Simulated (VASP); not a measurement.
**GdO: single point with PBE**

Crystal: GdO.

```
Gd O
1.0
     0.00000    2.64488    2.64488
     2.64488    0.00000    2.64488
     2.64488    2.64488    0.00000
Gd O
1 1
Direct
  0.00000 0.00000 0.00000
  0.25000 0.25000 0.25000
```

```
Program             : VASP 6.6.1
Task                : single point
Functional          : PBE
Potentials or basis : VASP PAW PBE potentials, release 64 (Gd, O)
Cutoff              : 520 eV
k mesh              : 9 × 9 × 9
Occupations         : fermi-dirac, width 0.05 eV
Spin                : collinear spin, ferromagnetic start
Starting moments    : [7.0, 0.0] μB
```

```
Pressure                                              : 6.0 GPa
Net moment                                            : 7.57 μB per cell
Site moments                                          : Gd +6.88; O -0.02 μB
Valence electrons inside the program's atomic spheres : Gd 15.26; O 5.02
```

Levels at points of the mesh, in eV from the Fermi level:
Spin up:
| k point | band 12 | band 13 | band 14 | band 15 | band 16 | band 17 | band 18 | band 19 | band 20 | band 21 |
| --- | --- | --- | --- | --- | --- | --- | --- | --- | --- | --- |
| (0.00, 0.00, 0.00) | -4.74 | -4.63 | -4.63 | -4.63 | -2.17 | 2.63 | 2.63 | 4.74 | 4.74 | 4.74 |
Spin down:
| k point | band 5 | band 6 | band 7 | band 8 | band 9 | band 10 | band 11 | band 12 |
| --- | --- | --- | --- | --- | --- | --- | --- | --- |
| (0.00, 0.00, 0.00) | -19.76 | -5.95 | -5.95 | -5.95 | -1.47 | 0.46 | 0.46 | 0.46 |

Run time: 47 s on 1 thread of Intel(R) Xeon(R) 6975P-C (Granite Rapids), on a shared host, peak memory 0.2 GiB.

Caveat: spin-orbit coupling is left out, which moves the levels of the heavy elements; a cell with one magnetic atom can't hold antiferromagnetic order, which such compounds often take; without U or exact exchange the f levels are misplaced, which can shift volumes. With open d or f shells a metallic result of PBE can be an artefact of self-interaction; +U or a hybrid may open a gap.
